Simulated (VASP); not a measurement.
# Be3ZnN2O (P4/mmm) in VASP: vibrations by perturbation theory with PBEsol

Aim: the vibrations by perturbation theory of Be3ZnN2O with PBEsol.

Everything below comes from runs of VASP 6.6.1. Logs are shortened: lines on timing, memory, paths and dates and some standing lists are left out, and cuts for length are marked.

**1. The cell of the first run**

Symmetry: P4/mmm, No. 123, tetragonal system. Conventional cell: a = 2.656 Å, b = 2.656 Å, c = 7.513 Å, α = 90.00°, β = 90.00°, γ = 90.00°. Be (site symmetry 4mm) has 1 O at 1.67 Å and 4 N at 1.89 Å within 2.2 Å. Be (site symmetry 4/mmm) has 4 O at 1.88 Å and 2 N at 1.91 Å and 12 Be at 2.51 to 2.66 Å within 2.7 Å. Within 2.5 Å of Zn (site symmetry 4/mmm) lie 2 N at 1.85 Å. N (site symmetry 4mm) has 1 Zn at 1.85 Å and 5 Be at 1.89 to 1.91 Å within 2.5 Å. O (site symmetry 4/mmm) has 6 Be at 1.67 to 1.88 Å within 2.2 Å.

**2. Vibrations by perturbation theory, PBEsol**

The input, INCAR:

```
SYSTEM = Be3ZnN2O
ALGO = Normal ; EDIFF = 1E-8
ENCUT = 520 ; GGA = PS
IBRION = 8 ; ISIF = 2
ISMEAR = 1 ; KPAR = 4
LASPH = .TRUE. ; LCHARG = .FALSE.
LREAL = .FALSE. ; LWAVE = .FALSE.
NELM = 80 ; NSW = 1
PREC = Accurate ; SIGMA = 0.2
```

The input, KPOINTS:

```
k-points
0
G
  16 16 6
  0 0 0
```

The input, POSCAR:

```
Be3ZnN2O
1.0
    2.6558438945      0.0000000000      0.0000000000
    0.0000000000      2.6558438945      0.0000000000
    0.0000000000      0.0000000000      7.5127804458
Be Zn N O
3 1 2 1
Direct
    0.0000000000      0.0000000000      0.2777832936
    0.0000000000      0.0000000000      0.7222167064
    0.5000000000      0.5000000000      0.5000000000
    0.5000000000      0.5000000000      0.0000000000
    0.5000000000      0.5000000000      0.7540531529
    0.5000000000      0.5000000000      0.2459468471
    0.0000000000      0.0000000000      0.5000000000
```

Potentials or basis: VASP PAW PBE potentials, release 64 (Be, Zn, N, O).

The run is started by

```sh
> cat potpaw_PBE.64/Be/POTCAR potpaw_PBE.64/Zn/POTCAR potpaw_PBE.64/N/POTCAR potpaw_PBE.64/O/POTCAR > POTCAR
> mpirun -np 4 vasp_std > vasp.out
```

OUTCAR:

```text
SYSTEM = Be3ZnN2O
   EDIFF = 1E-8
   ENCUT = 520
   GGA = PS
   IBRION = 8
   ISIF = 2
   ISMEAR = 1
   LASPH = .TRUE.
   LREAL = .FALSE.
   NELM = 80
   NSW = 1
   PREC = Accurate

 ion  position               nearest neighbor table
   1  0.000  0.000  0.278-   7 1.67   6 1.89   6 1.89   6 1.89   6 1.89
   2  0.000  0.000  0.722-   7 1.67   5 1.89   5 1.89   5 1.89   5 1.89
   3  0.500  0.500  0.500-   7 1.88   7 1.88   7 1.88   7 1.88   5 1.91   6 1.91
   4  0.500  0.500  0.000-   5 1.85   6 1.85
   5  0.500  0.500  0.754-   4 1.85   2 1.89   2 1.89   2 1.89   2 1.89   3 1.91
   6  0.500  0.500  0.246-   4 1.85   1 1.89   1 1.89   1 1.89   1 1.89   3 1.91
   7  0.000  0.000  0.500-   1 1.67   2 1.67   3 1.88   3 1.88   3 1.88   3 1.88

  LATTYP: Found a simple tetragonal cell.
 ALAT       =     2.6558438945
[... 854 lines left out ...]
  1Z     0.000000   -0.000000  -14.033989   -0.000000   -0.000000    1.915292    0.000000   -0.000000    1.489609    0.000000    0.000000    2.018952    0.000000    0.000000   -1.748595   -0.000000    0.000000    5.618971    0.000000    0.000000    4.739759
  2X     0.142822    0.000000    0.000000   -2.191166    0.000000    0.000000    0.961364    0.000000    0.000000    0.318973    0.000000    0.000000   -0.102657    0.000000    0.000000    0.160377    0.000000    0.000000    0.710286    0.000000    0.000000
  2Y     0.000000    0.142822    0.000000    0.000000   -2.191166    0.000000    0.000000    0.961364    0.000000    0.000000    0.318973    0.000000    0.000000   -0.102657    0.000000    0.000000    0.160377    0.000000    0.000000    0.710286    0.000000
  2Z    -0.000000   -0.000000    1.915292    0.000000   -0.000000  -14.033989    0.000000   -0.000000    1.489609    0.000000    0.000000    2.018952   -0.000000    0.000000    5.618971    0.000000    0.000000   -1.748595    0.000000    0.000000    4.739759
  3X     0.961649    0.000000    0.000000    0.961649   -0.000000    0.000000   -0.306871   -0.000000    0.000000    0.402198   -0.000000    0.000000    0.315305    0.000000    0.000000    0.315305    0.000000    0.000000   -2.649235   -0.000000    0.000000
  3Y     0.000000    0.961649    0.000000    0.000000    0.961649    0.000000    0.000000   -0.306871   -0.000000    0.000000    0.402198   -0.000000    0.000000    0.315305    0.000000   -0.000000    0.315305    0.000000    0.000000   -2.649235   -0.000000
  3Z     0.000000    0.000000    1.487788    0.000000    0.000000    1.487788    0.000000    0.000000   -2.115370   -0.000000    0.000000   -0.039469    0.000000    0.000000   -1.614454    0.000000    0.000000   -1.614454    0.000000    0.000000    2.408171
  4X     0.344206    0.000000    0.000000    0.344206   -0.000000    0.000000    0.427928    0.000000    0.000000   -2.409644    0.000000    0.000000    0.314987   -0.000000    0.000000    0.314987   -0.000000    0.000000    0.663331    0.000000    0.000000
  4Y     0.000000    0.344206    0.000000    0.000000    0.344206    0.000000   -0.000000    0.427928   -0.000000   -0.000000   -2.409644   -0.000000    0.000000    0.314987    0.000000    0.000000    0.314987    0.000000   -0.000000    0.663331   -0.000000
  4Z     0.000000   -0.000000    2.035744    0.000000   -0.000000    2.035744    0.000000    0.000000   -0.026852   -0.000000   -0.000000  -32.890913   -0.000000    0.000000   14.930853    0.000000    0.000000   14.930853    0.000000    0.000000   -1.015428
  5X     0.159151    0.000000    0.000000   -0.105593    0.000000    0.000000    0.313280    0.000000    0.000000    0.286286    0.000000    0.000000   -2.303694    0.000000    0.000000   -0.158152    0.000000    0.000000    1.808722    0.000000    0.000000
  5Y     0.000000    0.159151    0.000000    0.000000   -0.105593    0.000000    0.000000    0.313280    0.000000    0.000000    0.286286    0.000000    0.000000   -2.303694    0.000000    0.000000   -0.158152    0.000000    0.000000    1.808722    0.000000
  5Z     0.000000    0.000000   -1.745315    0.000000    0.000000    5.619169    0.000000   -0.000000   -1.612713   -0.000000    0.000000   14.908746   -0.000000    0.000000  -25.080677    0.000000   -0.000000    1.675591   -0.000000    0.000000    6.235199
  6X    -0.105593    0.000000    0.000000    0.159151    0.000000    0.000000    0.313280    0.000000    0.000000    0.286286    0.000000    0.000000   -0.158152    0.000000    0.000000   -2.303694    0.000000    0.000000    1.808722    0.000000    0.000000
  6Y     0.000000   -0.105593    0.000000    0.000000    0.159151    0.000000    0.000000    0.313280    0.000000    0.000000    0.286286    0.000000    0.000000   -0.158152    0.000000    0.000000   -2.303694    0.000000    0.000000    1.808722    0.000000
  6Z     0.000000    0.000000    5.619169    0.000000    0.000000   -1.745315    0.000000   -0.000000   -1.612713   -0.000000    0.000000   14.908746    0.000000   -0.000000    1.675591   -0.000000    0.000000  -25.080677   -0.000000    0.000000    6.235199
  7X     0.709848    0.000000    0.000000    0.709848    0.000000    0.000000   -2.650887    0.000000    0.000000    0.637059    0.000000    0.000000    1.811602    0.000000    0.000000    1.811602    0.000000    0.000000   -3.029071    0.000000    0.000000
  7Y    -0.000000    0.709848    0.000000   -0.000000    0.709848    0.000000   -0.000000   -2.650887    0.000000   -0.000000    0.637059    0.000000   -0.000000    1.811602    0.000000   -0.000000    1.811602    0.000000   -0.000000   -3.029071    0.000000
  7Z     0.000000   -0.000000    4.737962    0.000000   -0.000000    4.737962    0.000000   -0.000000    2.406451    0.000000    0.000000   -1.036161    0.000000    0.000000    6.233881   -0.000000   -0.000000    6.233881   -0.000000    0.000000  -23.313976

 Eigenvectors and eigenvalues of the dynamical matrix
 ----------------------------------------------------

   1 f  =   24.717577 THz   155.305116 2PiTHz  824.489620 cm-1   102.223639 meV
             X         Y         Z           dx          dy          dz
      0.000000  0.000000  2.086925     0.000000   -0.000000    0.472433
      0.000000  0.000000  5.425856     0.000000   -0.000000   -0.472433
      1.327922  1.327922  3.756390    -0.000000   -0.000000   -0.000000
      1.327922  1.327922  0.000000     0.000000   -0.000000   -0.000000
      1.327922  1.327922  5.665036     0.000000   -0.000000    0.526125
      1.327922  1.327922  1.847745     0.000000   -0.000000   -0.526125
      0.000000  0.000000  3.756390     0.000000    0.000000   -0.000000
[... 191 lines left out ...]
  21 f/i=    6.061265 THz    38.084049 2PiTHz  202.182027 cm-1    25.067365 meV
             X         Y         Z           dx          dy          dz
      0.000000  0.000000  2.086925    -0.087944    0.098827    0.000000
      0.000000  0.000000  5.425856    -0.087944    0.098827   -0.000000
      1.327922  1.327922  3.756390    -0.520507    0.584920    0.000000
      1.327922  1.327922  0.000000    -0.010661    0.011980    0.000000
      1.327922  1.327922  5.665036     0.091733   -0.103085    0.000000
      1.327922  1.327922  1.847745     0.091733   -0.103085    0.000000
      0.000000  0.000000  3.756390     0.372275   -0.418344    0.000000

--------------------------------------------------------------------------------------------------------

 ELASTIC MODULI CONTR FROM IONIC RELAXATION (kBar)
 Direction    XX          YY          ZZ          XY          YZ          ZX
 --------------------------------------------------------------------------------
 XX         -64.0226    -64.0226     23.8443      0.0000     -0.0000     -0.0000
 YY         -64.0226    -64.0226     23.8443      0.0000     -0.0000     -0.0000
 ZZ          23.8443     23.8443   -366.4840      0.0000      0.0000      0.0000
 XY           0.0000      0.0000      0.0000      0.0000      0.0000      0.0000
 YZ          -0.0000     -0.0000      0.0000      0.0000   -811.7887      0.0000
 ZX          -0.0000     -0.0000      0.0000      0.0000      0.0000  -1159.2459
 --------------------------------------------------------------------------------
```

OSZICAR:

```text
N       E                     dE             d eps       ncg     rms          rms(c)
DAV:   1     0.256696765026E+03    0.25670E+03   -0.17121E+04  7600   0.191E+03
DAV:   2    -0.157672729864E+02   -0.27246E+03   -0.25784E+03  8349   0.428E+02
DAV:   3    -0.471906143197E+02   -0.31423E+02   -0.30665E+02  9204   0.150E+02
DAV:   4    -0.481561121879E+02   -0.96550E+00   -0.96313E+00  9200   0.268E+01
[... 173 lines left out ...]
RMM:  12    -0.397392349415E+00   -0.19831E-06   -0.67032E-09 12704   0.741E-05    0.725E-06
RMM:  13    -0.397392318366E+00    0.31049E-07   -0.13315E-08 13118   0.448E-05    0.291E-06
RMM:  14    -0.397392287283E+00    0.31083E-07    0.55600E-09 11212   0.360E-05    0.131E-06
RMM:  15    -0.397392300655E+00   -0.13372E-07    0.43504E-08  9349   0.323E-05    0.215E-07
RMM:  16    -0.397392303408E+00   -0.27531E-08    0.33950E-08  6328   0.308E-05    0.143E-07
 Linear response finished
```

Run time: 13 min. Hardware: 4 MPI ranks of AMD EPYC 7R13 (Zen 3), shared host; peak memory 1.1 GiB.

What came out:

```
Highest phonon frequency at Γ, LO-TO splitting left out : 824 cm⁻¹
Most unstable mode                                      : 202i cm⁻¹
```

Phonon frequencies in cm⁻¹ (negative: imaginary):
| q point | frequencies |
| --- | --- |
| (0.000, 0.000, 0.000) | -202 -202 -2 -2 -1 136 136 187 201 201 254 254 268 268 372 372 477 567 713 804 824 |

Caveat: some modes are imaginary.
